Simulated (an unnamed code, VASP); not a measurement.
# Cross-check of Ge3H4 (Ge wire along [100], 9 atoms a period, H-terminated) between VASP and the unnamed code, part 2 of 2

Wanted: the spread between two codes on one cell, functional and k mesh. The cell is taken from a series of runs on this material, whose earlier steps may have relaxed, scaled, displaced or heated it; both programs get it as it stands.

VASP 6.6.1 and the unnamed code.

So far: The starting structure; VASP: single point, PBE.

### Step 3. The unnamed code: single point, PBE

Level of this step: the unnamed code beside VASP: Kohn-Sham DFT, plane waves, PBE (unnamed code).

The unnamed code runs on its PAW soft_1 files.

The same cell, functional, mesh and smearing now go to the unnamed code, which takes its cutoff from its data sets.

File input.yaml:

```yaml
crystal:
  lattice:
    - [14.361, 0.0, 0.0]
    - [0.0, 14.361, 0.0]
    - [0.0, 0.0, 5.7445456866]
  atoms:
    - { symbol: Ge, position: [0.500011588, 0.500011588, 0.0] }
    - { symbol: H, position: [0.339483526, 0.339483526, 0.096533899] }
    - { symbol: H, position: [0.66053965, 0.66053965, 0.096533899] }
    - { symbol: Ge, position: [0.401935382, 0.401935382, 0.253003218] }
    - { symbol: Ge, position: [0.598087794, 0.598087794, 0.253003218] }
    - { symbol: H, position: [0.239736756, 0.561704556, 0.346747101] }
    - { symbol: H, position: [0.438318621, 0.76028642, 0.346747101] }
    - { symbol: H, position: [0.561704556, 0.239736756, 0.346747101] }
    - { symbol: H, position: [0.76028642, 0.438318621, 0.346747101] }
    - { symbol: Ge, position: [0.303335208, 0.500011588, 0.5] }
    - { symbol: Ge, position: [0.500011588, 0.303335208, 0.5] }
    - { symbol: Ge, position: [0.500011588, 0.696687969, 0.5] }
    - { symbol: Ge, position: [0.696687969, 0.500011588, 0.5] }
    - { symbol: H, position: [0.239736756, 0.438318621, 0.653252899] }
    - { symbol: H, position: [0.438318621, 0.239736756, 0.653252899] }
    - { symbol: H, position: [0.561704556, 0.76028642, 0.653252899] }
    - { symbol: H, position: [0.76028642, 0.561704556, 0.653252899] }
    - { symbol: Ge, position: [0.401935382, 0.598087794, 0.746996782] }
    - { symbol: Ge, position: [0.598087794, 0.401935382, 0.746996782] }
    - { symbol: H, position: [0.339483526, 0.66053965, 0.903466101] }
    - { symbol: H, position: [0.66053965, 0.339483526, 0.903466101] }
kpoints:
  mp_grid: { grid: [1, 1, 14] }
  band_path: { path: ["Γ", Z], npoints: 90 }
scf:
  occupations: { method: fermi_dirac, width: 0.05 }
hamiltonian:
  xc: pbe
  pseudopotentials: { kind: paw, paw: { folder: soft_1 } }
output:
  dos: { e_range: [-5, 4] }
  write_potential: true
  write_density: true
  volumetric_format: npy
```

On the command line:

```
$ dft run input.yaml --threads 4 --pin off --max-ram 16384MiB --backend cpu --events-out ev --progress --plain --runs-dir out
```

Numbers of over 12 decimals in the logs are rounded to 6 here.

The program printed:

```text
Engine: dft, aarch64-unknown-linux-gnu
Pseudopotentials: kind: paw
Pseudopotential: Ge, paw, valence charge 14, recommended cutoff 420 eV (normal), soft_1/Ge.paw
Pseudopotential: H, paw, valence charge 1, recommended cutoff 420 eV (normal), soft_1/H.paw
Functional definition: PBE
  parameter kappa = 0.804
  parameter beta = 0.066725
  exchange = pbe_x(kappa = kappa, mu = beta*pi^2/3)
  correlation = pbe_c(beta = beta)
Crystal: 21 atoms, lattice volume = 1184.745 Å³
Basis set: ecut = 420 eV, 23127 PW (Γ)
Bands: 90, of which v1, the nominal top of the filled ones, is band 69 counted from 1 (68 counted from 0)
Symmetry: 8 space group operations
Space group: P-42m (ITA 111), of the structure as read, at distance tolerance 1.1e-4 Å
k-points: 8 of 14
Non-local potential: Ge, projectors of the file, l = 0: 2, l = 1: 2, l = 2: 3, l = 3: 1
Non-local potential: H, projectors of the file, l = 0: 2, l = 1: 1
PAW form: soft (Blöchl's): semilocal exchange-correlation on the pseudo side does not see the compensation charge
PAW one-centre angular grid: Ge, 590 points (default); XC on 64 Gauss nodes
PAW one-centre angular grid: H, 110 points (default); XC on 64 Gauss nodes
Initial density: superposition of atomic densities (neutral atoms: chi_scale 0, normalization atom)
Initial wavefunctions: pseudopotential atomic-orbital guess
Functional: x = pbe(κ = 0.804, μ = 0.219515), c = pbe(β = 0.066725)
SCF iter   1: F=—  HF=-38845.871058 eV  |F-HF|=—  |Δ(HF+E_count)|=         —  Δρ=3.18e-2  dr2=1.01e1  ethr=3.10e-3  ⟨swp⟩=7.4  Hψ=3125  notcnv=0  defer=9
preconditioner: auto → Resta (q_TF=auto, 1.907 Å⁻¹)  ε∞=1.6  [insulator: Δε(μ)=3.882 eV  Ē_g=9.799 eV  σ=0.050 eV  W_gap=1.00  n_scr=134 (ndim 8)  ℏωp=7.5 eV  f_vac=0.646  D(μ)=0.00/eV (n_scr^D=0)  ε∞_Penn≈1.6  vacuum switching on, ρ_ref=7.0e-3 e/Å³]
SCF iter   2: F=—  HF=-38843.432485 eV  |F-HF|=—  |Δ(HF+E_count)|=    2.44e0  Δρ=1.36e-2  dr2=2.12e0  ethr=3.10e-3  ⟨swp⟩=3.0  Hψ=1086  notcnv=0  defer=109
SCF iter   3: F=—  HF=-38842.914534 eV  |F-HF|=—  |Δ(HF+E_count)|=   5.18e-1  Δρ=2.66e-3  dr2=3.06e-1  ethr=1.54e-3  ⟨swp⟩=4.0  Hψ=963  notcnv=0  defer=109
SCF iter   4: F=—  HF=-38842.844979 eV  |F-HF|=—  |Δ(HF+E_count)|=   6.96e-2  Δρ=1.06e-3  dr2=7.84e-3  ethr=2.22e-4  ⟨swp⟩=3.1  Hψ=972  notcnv=0  defer=111
SCF iter   5: F=—  HF=-38842.848518 eV  |F-HF|=—  |Δ(HF+E_count)|=   3.54e-3  Δρ=2.59e-4  dr2=1.37e-3  ethr=5.68e-6  ⟨swp⟩=2.2  Hψ=1030  notcnv=0  defer=111
SCF iter   6: F=—  HF=-38842.848495 eV  |F-HF|=—  |Δ(HF+E_count)|=   2.26e-5  Δρ=5.83e-5  dr2=5.72e-5  ethr=9.95e-7  ⟨swp⟩=2.0  Hψ=1161  notcnv=0  defer=111
SCF iter   7: F=—  HF=-38842.848583 eV  |F-HF|=—  |Δ(HF+E_count)|=   8.79e-5  Δρ=1.83e-5  dr2=3.16e-6  ethr=4.14e-8  ⟨swp⟩=2.0  Hψ=1229  notcnv=0  defer=111
SCF iter   8: F=—  HF=-38842.848588 eV  |F-HF|=—  |Δ(HF+E_count)|=   4.57e-6  Δρ=7.12e-6  dr2=4.14e-7  ethr=2.29e-9  ⟨swp⟩=2.0  Hψ=1161  notcnv=0  defer=111
SCF iter   9: F=-38842.848588 eV  HF=-38842.848588 eV  |F-HF|=1.54e-9  |Δ(HF+E_count)|=   7.67e-7  Δρ=1.44e-6  dr2=2.44e-8  ethr=7.25e-11  ⟨swp⟩=15.1  Hψ=3490  notcnv=0
SCF 1 converged in 9 iterations: F = -38842.848588 eV  dr2 = 2.44e-8
  greatest PAW one-centre occupation: 0.998 electrons in one spin orbital (limit 2), on the Ge atom at site 9 (counted from 0), in its partial waves of l = 2
NSCF: frozen V_eff on 91 k-points
WARN: The output density's exchange-correlation potential varies sharply where the density is thin. Do not read a vacuum level from v_tot or v_xc, or from such a field of the output density. On a cell that repeats whose density bears no net charge and no dipole along the vacuum's axis use v_es (v_loc + v_h of the components); under efield.dipole_correction with no amplitude use v_es + v_field, which holds any externa [...]
SCF converged after 9 iterations
Free energy (F): -38842.848588 eV
Harris-Foulkes:  -38842.848588 eV  (|F-HF|=1.54e-9)
Internal energy: -38842.848588 eV  (E = F + TS)
E sigma→0 (E₀):  -38842.848588 eV
Fermi energy:    -1.813855 eV
--- Per-component energies (eV) ---
  E_band       = -2729.112590
  E_kinetic    = 985.449670
  E_local      = -64273.108986  (includes V_loc(G=0)·N_el)
  E_nonlocal   = 1976.658214
  E_hartree    = 30974.142984
  E_xc         = -742.972044
  E_vxc        = -712.330782  (∫ρ·V_xc dr)
  E_paw        = -18139.260847  (= ΣΔE_a)
  E_vpaw       = -2654.052139  (= ΣTr[D̂ρ^β])
  E_aug_tail   = -0.011059  (compensation charges beyond the density's cutoff)
  E_ewald      = 10376.253481
  E_smearing   = -0.000000  (= −TS)
  E_closure    = 0.000000  (closes the sum)
  Σ components = -38842.848588   (vs F -38842.848588, Δ=0.00e0)
--- Band table (eV; the first three rows and the last of 8) ---
  k-point 0: bands = [... 65 lower, -4.0770, -3.7704, -3.7704, -3.7587, 0.2773, 0.3334, 0.5602, 0.5602, ... 17 higher]
  k-point 1: bands = [... 65 lower, -4.0923, -3.7763, -3.7763, -3.7596, 0.2957, 0.3984, 0.5042, 0.5042, ... 17 higher]
  k-point 2: bands = [... 65 lower, -4.1333, -3.7907, -3.7907, -3.7642, 0.3291, 0.4021, 0.4021, 0.5856, ... 17 higher]
  k-point 7: bands = [... 65 lower, -4.3435, -3.9347, -3.8141, -3.8141, 0.0238, 0.4196, 0.4196, 0.7190, ... 17 higher]
```

Run time: 3.4 min. Hardware: 4 threads of Arm Neoverse V1, shared host; peak memory 5.4 GiB.

The column dr2 measures how far the density is from self-consistency, as an energy; F and HF (Harris–Foulkes) agree once it is small.

### Step 4. Side by side

Known differences besides the potentials themselves: the cutoff is 420 eV in the unnamed code and 410 eV in VASP. Total energies have different zeros and are not compared.

The two programs side by side:

```
              quantity  unnamed  VASP  difference
gap on the k mesh (eV)   3.782  3.787      -0.004
```

A gap on the mesh is an upper bound, since the band edges may lie between its points.

### Step 5. Summary of results

| Property | Result |
| --- | --- |
| difference in gap on the k mesh (single point, PBE) | -0.0042 eV |

The difference in gap on the k mesh is -0.0042 eV (single point, PBE), within the 0.08 eV picked in this series as the mark of a large difference. VASP runs on this material, other cells and data sets included, that failed, so that no pair exists: relaxation of the atoms, PBE (timeout). How closely two codes agree says nothing of how well the functional describes the real material.

[Lines on the potential files, build, host, timing and source positions are cut from VASP's logs without a mark.]

[Logs are printed without paths, hosts, clocks, repeated set-up lines and the standing remarks that a program may print on its own settings, such as how far it seeks lower states.]

[Hosts, paths, dates, database ids (printed as entryN), source tags and the programs' standing remarks are cut or masked in the printed files.]

[VASP runs that did not converge can be left out without a line of their own.]
